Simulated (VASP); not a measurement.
Output of a VASP run:

**OSZICAR**
```
       N       E                     dE             d eps       ncg     rms          rms(c)
DAV:   1     0.781089371011E+02    0.78109E+02   -0.74364E+03  2464   0.798E+02
DAV:   2    -0.120281018282E+02   -0.90137E+02   -0.87846E+02  2938   0.185E+02
DAV:   3    -0.150648703113E+02   -0.30368E+01   -0.30281E+01  2812   0.377E+01
DAV:   4    -0.150883797086E+02   -0.23509E-01   -0.23505E-01  2868   0.352E+00
DAV:   5    -0.150887178177E+02   -0.33811E-03   -0.33810E-03  2935   0.399E-01    0.129E+01
DAV:   6    -0.144508605122E+02    0.63786E+00   -0.50301E+00  2308   0.227E+01    0.740E+00
DAV:   7    -0.142726978949E+02    0.17816E+00   -0.94694E-01  2301   0.102E+01    0.377E+00
DAV:   8    -0.142550341382E+02    0.17664E-01   -0.63357E-02  2623   0.183E+00    0.814E-01
DAV:   9    -0.142515590431E+02    0.34751E-02   -0.11647E-02  2644   0.118E+00    0.177E-01
DAV:  10    -0.142518343160E+02   -0.27527E-03   -0.14861E-03  2875   0.271E-01    0.497E-02
DAV:  11    -0.142518723610E+02   -0.38045E-04   -0.35960E-05  2952   0.478E-02    0.304E-02
DAV:  12    -0.142518793795E+02   -0.70185E-05   -0.18268E-05  2770   0.312E-02    0.550E-03
DAV:  13    -0.142518801813E+02   -0.80179E-06   -0.12311E-06  2163   0.814E-03
   1 F= -.14251880E+02 E0= -.14251880E+02  d E =-.167196E-54
```

OUTCAR:
```
------------------------ aborting loop because EDIFF is reached ----------------------------------------
  FORCE on cell =-STRESS in cart. coord.  units (eV):
  Direction    XX          YY          ZZ          XY          YZ          ZX
  --------------------------------------------------------------------------------------
  Total        1.7626910      1.5794250      1.0716603      0.3605331     -0.2043842     -0.6360227
  in kB       40.5480847     36.3323230     24.6519514      8.2935289     -4.7015537    -14.6307555
  external PRESSURE =      33.8441197 kB  Pullay stress =       0.0000000 kB
  volume of cell :       69.65
      direct lattice vectors                 reciprocal lattice vectors
     3.717310000  0.000000000  0.000000000     0.269011732  0.155313991  0.000000000
    -1.858655000  3.219285000  0.000000000     0.000000000  0.310627981  0.000000000
     0.000000000  0.000000000  5.820070000     0.000000000  0.000000000  0.171819239
 POSITION                                       TOTAL-FORCE (eV/Angst)
 -----------------------------------------------------------------------------------
      1.86929      3.20059      5.79526        -0.269459      0.410748      0.635819
      1.82672      1.07269      4.53800         0.388603     -0.130601     -0.684845
      0.02130      2.16529      1.30689        -0.119144     -0.280147      0.049026
 -----------------------------------------------------------------------------------
    total drift:                                0.000062     -0.000021      0.000096
  FREE ENERGIE OF THE ION-ELECTRON SYSTEM (eV)
  ---------------------------------------------------
  free  energy   TOTEN  =       -14.2518801813 eV

  energy  without entropy=      -14.2518801813  energy(sigma->0) =      -14.25188018
```
(Selected blocks of OUTCAR.)

**POSCAR**
```
PtSe2
1
    3.7173100000     0.0000000000     0.0000000000
   -1.8586550000     3.2192850000     0.0000000000
    0.0000000000     0.0000000000     5.8200700000
Pt Se
1 2
Direct
 -0.0000420000  -0.0058080000  -0.0042630000
  0.6580120000   0.3332080000   0.7797160000
  0.3420300000   0.6726000000   0.2245480000
```

Problem. Reconstruct the remaining input files.

Solution. Several could match; the one computed here: the input of the run itself, PBE GGA, plane waves, VASP's PBE PAW potentials (set 64).

### KPOINTS
```
Automatic mesh
0
Gamma
6 6 4
0 0 0
```

**INCAR**
```
SYSTEM = PtSe2
PREC = Accurate
ENCUT = 300
EDIFF = 1E-6
NELM = 100
ALGO = Normal
LREAL = .FALSE.
LASPH = .TRUE.
ISMEAR = 0
SIGMA = 0.01
GGA = PE
LMAXMIX = 6
LWAVE = .FALSE.
LCHARG = .FALSE.
ISIF = 2
```

POTCAR, in this order: Pt Se (PBE.64 set). Program: vasp_std.

At this cut-off the stress carries a Pulay error, which pulls relaxed volumes low.

The structure comes from a computed database's PtSe2 entry; how it stands against other phases isn't given here. The cell was not relaxed at this level, atoms are displaced from their ideal sites.
